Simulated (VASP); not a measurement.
# Na2B (P4/mmm) in VASP: relaxation of cell and atoms with PBE

Aim: the relaxation of cell and atoms of Na2B with PBE.

All numbers are computed with VASP 6.6.1; they aren't measurements. Logs are shortened: lines on timing, memory, paths and dates and some standing lists are left out, and cuts for length are marked.

### 1 The structure

Symmetry: P4/mmm, No. 123, tetragonal system. The conventional cell has a = 4.078 Å, b = 4.078 Å, c = 2.686 Å, α = 90.00°, β = 90.00°, γ = 90.00°. Na (site symmetry mmm) has 4 B at 2.44 Å and 2 Na at 2.69 Å as nearest neighbours. Around B (site symmetry 4/mmm) lie 8 Na at 2.44 Å and 2 B at 2.69 Å.

The cell was built by a generator and needn't be a form met in nature.

### 2 Relaxation of cell and atoms, PBE

The input, INCAR:

```
PREC = Accurate
ENCUT = 600
EDIFF = 1E-6
ISMEAR = 1
SIGMA = 0.1
LREAL = F
LASPH = T
NELM = 60
ALGO = Normal
ISIF = 3
LWAVE = F
LCHARG = F
GGA = PE
IBRION = 2
NSW = 40
EDIFFG = -0.02
```

The input, KPOINTS:

```
Automatic mesh
0
Gamma
  7 7 10
```

The input, POSCAR:

```
Na2B
1.0
    4.0781156900      0.0000000000      0.0000000000
    0.0000000000      4.0781156900      0.0000000000
    0.0000000000      0.0000000000      2.6864843200
Na B
2 1
Direct
    0.0000000000      0.5000000000      0.5000000000
    0.5000000000      0.0000000000      0.5000000000
    0.0000000000      0.0000000000      0.0000000000
```

Potentials or basis: VASP PAW PBE potentials, release 64 (Na_pv, B).

Command:

```
$ cat potpaw_PBE.64/Na_pv/POTCAR potpaw_PBE.64/B/POTCAR > POTCAR
$ mpirun -np 1 vasp_std > vasp.out
```

OUTCAR:

```text
PREC = Accurate
   ENCUT = 600
   EDIFF = 1E-6
   ISMEAR = 1
   LREAL = F
   LASPH = T
   NELM = 60
   ISIF = 3
   GGA = PE
   IBRION = 2
   NSW = 40
   EDIFFG = -0.02

 ion  position               nearest neighbor table
   1  0.000  0.500  0.500-   3 2.44   3 2.44   3 2.44   3 2.44
   2  0.500  0.000  0.500-   3 2.44   3 2.44   3 2.44   3 2.44
   3  0.000  0.000  0.000-   1 2.44   2 2.44   1 2.44   2 2.44   1 2.44   1 2.44   2 2.44   2 2.44

  LATTYP: Found a simple tetragonal cell.
 ALAT       =     4.0781156900
 C/A-ratio  =     0.6587562797

  Lattice vectors:

 A1 = (   4.0781156900,   0.0000000000,   0.0000000000)
 A2 = (   0.0000000000,   4.0781156900,   0.0000000000)
 A3 = (   0.0000000000,   0.0000000000,   2.6864843200)

Analysis of symmetry for initial positions (statically):
=====================================================================
 Subroutine PRICEL returns:
 Original cell was already a primitive cell.

 Routine SETGRP: Setting up the symmetry group for a
 simple tetragonal supercell.

 Subroutine GETGRP returns: Found 16 space group operations
 (whereof 16 operations were pure point group operations)
 out of a pool of 16 trial point group operations.

The static configuration has the point symmetry D_4h.

Analysis of symmetry for dynamics (positions and initial velocities):
=====================================================================
 Subroutine PRICEL returns:
 Original cell was already a primitive cell.

 Routine SETGRP: Setting up the symmetry group for a
 simple tetragonal supercell.

 Subroutine GETGRP returns: Found 16 space group operations
 (whereof 16 operations were pure point group operations)
 out of a pool of 16 trial point group operations.

The dynamic configuration has the point symmetry D_4h.

 Subroutine INISYM returns: Found 16 space group operations
 (whereof 16 operations are pure point group operations),
 and found     1 'primitive' translations

----------------------------------------------------------------------------------------

                                     Primitive cell

  volume of cell :      44.6790

  direct lattice vectors                    reciprocal lattice vectors
     4.078115690  0.000000000  0.000000000     0.245211288  0.000000000  0.000000000
     0.000000000  4.078115690  0.000000000     0.000000000  0.245211288  0.000000000
     0.000000000  0.000000000  2.686484320     0.000000000  0.000000000  0.372233701

  length of vectors
     4.078115690  4.078115690  2.686484320     0.245211288  0.245211288  0.372233701

  position of ions in fractional coordinates (direct lattice)
     0.000000000  0.500000000  0.500000000
     0.500000000  0.000000000  0.500000000
     0.000000000  0.000000000  0.000000000

  ion indices of the primitive-cell ions
   primitive index   ion index
                 1           1
                 2           2
                 3           3

----------------------------------------------------------------------------------------

 KPOINTS: Automatic mesh

Automatic generation of k-mesh.
 Grid dimensions read from file:
 generate k-points for:    7    7   10

 Generating k-lattice:

  Cartesian coordinates                     Fractional coordinates (reciprocal lattice)
     0.035030184  0.000000000  0.000000000     0.142857143  0.000000000  0.000000000
     0.000000000  0.035030184  0.000000000     0.000000000  0.142857143  0.000000000
     0.000000000  0.000000000  0.037223370     0.000000000  0.000000000  0.100000000

  Length of vectors
     0.035030184  0.035030184  0.037223370

  Shift w.r.t. Gamma in fractional coordinates (k-lattice)
     0.000000000  0.000000000  0.000000000

 Subroutine IBZKPT returns following result:
 ===========================================

 Found     60 irreducible k-points:

 Following reciprocal coordinates:
            Coordinates               Weight
  0.000000  0.000000  0.000000      1.000000
  0.142857  0.000000  0.000000      4.000000
  0.285714  0.000000  0.000000      4.000000
  0.428571  0.000000  0.000000      4.000000
  0.142857  0.142857  0.000000      4.000000
  0.285714  0.142857  0.000000      8.000000
[... 16 lines left out ...]
  0.285714  0.000000  0.200000      8.000000
  0.428571  0.000000  0.200000      8.000000
 [... further k-points ...]
   k-points           NKPTS =     60   k-points in BZ     NKDIM =     60   number of bands    NBANDS=     12
   number of dos      NEDOS =    301   number of ions     NIONS =      3
   total plane-waves  NPLWV =  31104
   dimension x,y,z NGX =    36 NGY =   36 NGZ =   24
   dimension x,y,z NGXF=    72 NGYF=   72 NGZF=   48
   ions per type =               2   1
   NGX,Y,Z   is equivalent  to a cutoff of  14.68, 14.68, 14.85 a.u.
   NGXF,Y,Z  is equivalent  to a cutoff of  29.35, 29.35, 29.70 a.u.
 SYSTEM =  unknown system
   PREC   = accura    normal or accurate (medium, high low for compatibility)
   ISTART =      0    job   : 0-new  1-cont  2-samecut
   ICHARG =      2    charge: 1-file 2-atom 10-const
   ISPIN  =      1    spin polarized calculation?
   LNONCOLLINEAR =      F non collinear calculations
   LSORBIT =      F    spin-orbit coupling
   LASPH  =      T    aspherical Exc in radial PAW
   ENCUT  =  600.0 eV  44.10 Ry    6.64 a.u.   8.15  8.15  5.37*2*pi/ulx,y,z
   NELM   =     60;   NELMIN=  2; NELMDL= -5     # of ELM steps
   EDIFF  = 0.1E-05   stopping-criterion for ELM
   LREAL  =      F    real-space projection
   EDIFFG = -.2E-01   stopping-criterion for IOM
   NSW    =     40    number of steps for IOM
   IBRION =      2    ionic relax: 0-MD 1-quasi-New 2-CG
   NFREE  =      1    steps in history (QN), initial steepest desc. (CG)
   ISIF   =      3    stress and relaxation
   ISYM   =      2    0-nonsym 1-usesym 2-fastsym
   POTIM  = 0.5000    time-step for ionic-motion
   TEBEG  =    0.0;   TEEND  =   0.0 temperature during run
   PSTRESS=    0.0 pullay stress
   NELECT =      17.0000    total number of electrons
   NUPDOWN=      -1.0000    fix difference up-down
   EMIN   =  10.00;   EMAX   =-10.00  energy-range for DOS
   EFERMI =   0.00;   METHOD = LEGACY
   ISMEAR =     1;   SIGMA  =   0.10  broadening in eV -4-tet -1-fermi 0-gaus
   EFERMI_NEDOS =   21; number of points for ismear=-14 and -15
   IALGO  =     38    algorithm
   IMIX   =      4    mixing-type and parameters
     AMIX     =   0.40;   BMIX     =  1.00
     AMIX_MAG =   1.60;   BMIX_MAG =  1.00
  volume/ion in A,a.u.               =      14.89       100.50
  Fermi-wavevector in a.u.,A,eV,Ry     =   1.186288  2.241759 19.147185  1.407278
  Thomas-Fermi vector in A             =   2.322464
   LORBIT       =      0    0 simple, 1 ext, 2 COOP (PROOUT), +10 PAW based schemes
   GGA     = PE    functional components
   LHFCALC =     F    Hartree Fock is set to
   AEXX    =    0.0000 exact exchange contribution
   IVDW    =     0    specifies the selected vdW correction
   LEPSILON=     F    determine dielectric tensor
   LRPA    =     F    only Hartree local field effects (RPA)
 conjugate gradient relaxation of ions
 non-spin polarized calculation
 Methfessel and Paxton  Order N= 1 SIGMA  =   0.10
  energy-cutoff  :      600.00
  volume of cell :       44.68
 maximum number of plane-waves:      1506
 NGX is ok and might be reduce to    36
   NGX = 17   NGY = 17   NGZ = 11

--------------------------------------- Ionic step        1  -------------------------------------------

 number of electron      17.0000016 magnetization

 Free energy of the ion-electron system (eV)
  ---------------------------------------------------
  ext. energy  EPLUGINS =         0.00000000
  ---------------------------------------------------
  free energy    TOTEN  =        -5.25320810 eV

  energy without entropy =       -5.25326983  energy(sigma->0) =       -5.25322868

 E-fermi :   2.8058     XC(G=0):  -9.1516

 val. band max:        2.8057137301   @ k =   0.1429   0.0000   0.1000
 cond. band min:       2.8176604858   @ k =   0.2857   0.0000   0.0000
 fundamental gap:      0.0119467557
 Fermi energy:         2.8058262543

 k-point     1 :       0.0000    0.0000    0.0000
  band No.  band energies     occupation
      1     -21.0077      2.00000
      2     -21.0077      2.00000
      3     -20.7799      2.00000
      4     -20.7799      2.00000
      5     -20.7089      2.00000
      6     -20.6693      2.00000
      7      -5.1185      2.00000
      8       2.6489      2.04896
      9       2.6489      2.04896
     10       3.7345     -0.00000
     11       8.5332      0.00000
     12       9.4173      0.00000
[... 331 lines left out ...]
 k-point    24 :       0.4286    0.0000    0.2000
  band No.  band energies     occupation
      1     -20.9320      2.00000
      2     -20.9198      2.00000
      3     -20.8547      2.00000
      4     -20.8270      2.00000
      5     -20.8266      2.00000
      6     -20.8169      2.00000
      7      -3.6981      2.00000
      8       0.4945      2.00000
      9       3.3420     -0.00000
     10       5.5956      0.00000
     11       6.9993      0.00000
     12       9.3549      0.00000

 [... further k-points ...]
[... 5 lines left out ...]
  --------------------------------------------------------------------------------------
  -------------------------------------------------------------------------------------
  Total        6.3324425      6.3324425      3.8951699      0.0000000      0.0000000     -0.0000000
  in kB      227.0797705    227.0797705    139.6797957      0.0000000      0.0000000     -0.0000000
  external PRESSURE =     197.9464455 kB  Pullay stress =       0.0000000 kB
[... 92 lines left out ...]
  FREE ENERGIE OF THE ION-ELECTRON SYSTEM (eV)
  ---------------------------------------------------
  free  energy   TOTEN  =        -6.2587680621 eV

  energy  without entropy=       -6.2582666849  energy(sigma->0) =       -6.25860094

[... ionic steps 4 to 8 ...]

--------------------------------------- Ionic step        9  -------------------------------------------

 number of electron      16.9999989 magnetization

------------------------ aborting loop because EDIFF is reached ----------------------------------------

  FORCE on cell =-STRESS in cart. coord.  units (eV):
  Direction    XX          YY          ZZ          XY          YZ          ZX
  --------------------------------------------------------------------------------------
  -------------------------------------------------------------------------------------
  Total       -0.1604811     -0.1604811     -0.2425698      0.0000000      0.0000000      0.0000000
  in kB       -3.8997824     -3.8997824     -5.8945841      0.0000000      0.0000000      0.0000000
  external PRESSURE =      -4.5647163 kB  Pullay stress =       0.0000000 kB
[... 59 lines left out ...]
  energy  without entropy=       -6.3182074065  energy(sigma->0) =       -6.31858435

--------------------------------------- Ionic step       11  -------------------------------------------

 number of electron      16.9999991 magnetization

 Free energy of the ion-electron system (eV)
  ---------------------------------------------------
  ext. energy  EPLUGINS =         0.00000000
  ---------------------------------------------------
  free energy    TOTEN  =        -6.32053718 eV

  energy without entropy =       -6.31995743  energy(sigma->0) =       -6.32034393

 E-fermi :   1.1731     XC(G=0):  -7.7956

 val. band max:        1.1713230724   @ k =   0.1429   0.1429   0.3000
 cond. band min:       1.1904681938   @ k =   0.0000   0.0000   0.0000
 fundamental gap:      0.0191451214
 Fermi energy:         1.1731285495

 k-point     1 :       0.0000    0.0000    0.0000
  band No.  band energies     occupation
      1     -23.0538      2.00000
      2     -23.0538      2.00000
      3     -22.9212      2.00000
      4     -22.9212      2.00000
      5     -22.9116      2.00000
      6     -22.9064      2.00000
      7      -5.7919      2.00000
      8       0.5673      2.00000
      9       0.5673      2.00000
     10       1.1905      0.71136
     11       5.1606      0.00000
     12       7.6356      0.00000
[... 331 lines left out ...]
 k-point    24 :       0.4286    0.0000    0.2000
  band No.  band energies     occupation
      1     -23.0374      2.00000
      2     -23.0359      2.00000
      3     -23.0212      2.00000
      4     -23.0190      2.00000
      5     -22.9111      2.00000
      6     -22.9091      2.00000
      7      -4.8051      2.00000
      8      -0.6749      2.00000
      9       1.3193     -0.05860
     10       4.0426      0.00000
     11       4.5013      0.00000
     12       5.0780      0.00000

 [... further k-points ...]
[... 5 lines left out ...]
  --------------------------------------------------------------------------------------
  -------------------------------------------------------------------------------------
  Total        0.0039713      0.0039713      0.0093414      0.0000000      0.0000000      0.0000000
  in kB        0.0982499      0.0982499      0.2311082      0.0000000      0.0000000      0.0000000
  external PRESSURE =       0.1425360 kB  Pullay stress =       0.0000000 kB
[... 18 lines left out ...]
  FREE ENERGIE OF THE ION-ELECTRON SYSTEM (eV)
  ---------------------------------------------------
  free  energy   TOTEN  =        -6.3205371779 eV

  energy  without entropy=       -6.3199574280  energy(sigma->0) =       -6.32034393

 reached required accuracy - stopping structural energy minimisation
```

Wall time 2.8 min (1 thread of Intel Xeon Platinum 8375C at 2.90GHz (Ice Lake), shared host); peak memory 0.19 GiB.

What came out:

```yaml
Free_energy: -6.3205 eV
Relaxed_volume: 21.59 Å³/atom
Relaxed_cell: a = 4.866 Å, b = 4.866 Å, c = 2.735 Å, α = 90.00°, β = 90.00°, γ = 90.00°
Space_group_after_relaxing_to_0.05_Å: P4/mmm (No. 123)
Energy_gained_by_relaxing: 355.8 meV/atom
Ionic_steps: 11
Pressure_after_relaxing: 0.0 GPa
Band_gap_on_the_k_mesh: none (metal or under the smearing width)
```

Step by step:
```
step  energy change (eV)  largest force (eV/Å)  pressure (GPa)  volume (Å³)
   1              0.0000                0.0000           19.79        44.68
   2             -0.9054                0.0000            4.05        57.64
   3             -1.0056                0.0000            0.99        63.42
   4             -1.0168                0.0000           -0.22        66.41
   5             -1.0166                0.0000           -0.46        66.91
   6             -1.0369                0.0000           -0.45        66.68
   7             -1.0620                0.0000           -0.48        66.14
   8             -1.0207                0.0000           -0.23        64.72
   9             -1.0652                0.0000           -0.46        65.93
  10             -1.0656                0.0000           -0.46        65.84
  11             -1.0673                0.0000            0.01        64.76
```

Final structure:
```
Na B
1.0
     4.86570    0.00000    0.00000
     0.00000    4.86570    0.00000
     0.00000    0.00000    2.73539
Na B
2 1
Direct
  0.00000 0.50000 0.50000
  0.50000 0.00000 0.50000
  0.00000 0.00000 0.00000
```

Caveat: the volume moved by over 15 % at a fixed basis, so the end points are rough.
